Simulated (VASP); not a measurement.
Calculation: PBEsol GGA, VASP's PBE PAW potentials (set 64) (plane waves; VASP).

The input files of a VASP run:

**INCAR**
```
SYSTEM = SiC
PREC = Accurate
ENCUT = 200
EDIFF = 1E-6
NELM = 100
ALGO = Normal
LREAL = .FALSE.
LASPH = .TRUE.
ISMEAR = 1
SIGMA = 0.136
GGA = PS
LWAVE = .FALSE.
LCHARG = .FALSE.
ISIF = 2
```

File KPOINTS:
```
K-points
0
Gamma
8 8 8
```

### POSCAR
```
SiC
1
    0.0000000000     2.1648040000     2.1648040000
    2.1648040000     0.0000000000     2.1648040000
    2.1648040000     2.1648040000     0.0000000000
Si C
1 1
Direct
  0.2500000000   0.2500000000   0.2500000000
  0.0000000000   0.0000000000   0.0000000000
```

POTCAR, in this order: Si C (PBE.64 set). Program: vasp_std.

This cut-off is far too low for carbon's potential: the total energy is not converged, and the stress carries a large Pulay error, which pulls relaxed volumes low. The gap is read on the run's mesh, which holds both band edges of zinc-blende SiC (Γ and X).

### Question
Estimate the energy per atom (σ→0), pressure, band gap (on the k-mesh).

### Answer

The energy per atom (σ→0) is -7.974 eV/atom and the band gap (on the k-mesh) is 1.11 eV. The pressure comes out as -21.71 GPa, an artefact of the low cut-off (Pulay stress) and not a sign that the cell is stretched.

### OSZICAR
```
...
DAV:   5    -0.171746731186E+02   -0.26927E-07   -0.26749E-07   584   0.236E-03    0.862E+00
DAV:   6    -0.160721771943E+02    0.11025E+01   -0.33840E+00   480   0.100E+01    0.425E+00
DAV:   7    -0.159621306358E+02    0.11005E+00   -0.40837E-01   688   0.383E+00    0.156E+00
DAV:   8    -0.159469111225E+02    0.15220E-01   -0.18743E-02   496   0.101E+00    0.152E-01
DAV:   9    -0.159468147768E+02    0.96346E-04   -0.93106E-04   608   0.193E-01    0.974E-02
DAV:  10    -0.159468271456E+02   -0.12369E-04   -0.47163E-05   568   0.512E-02    0.206E-02
DAV:  11    -0.159468275574E+02   -0.41185E-06   -0.55472E-06   592   0.154E-02
   1 F= -.15946828E+02 E0= -.15947033E+02  d E =0.615132E-03
```

The structure comes from a computed database's SiC entry; how it stands against other phases isn't given here. The cell was not relaxed at this level. The run is one of a series of settings (ENCUT = 200, ISMEAR = 1, SIGMA = 0.136, KPOINTS 8×8×8 Γ-centred mesh against the base run), some of them coarse on purpose.
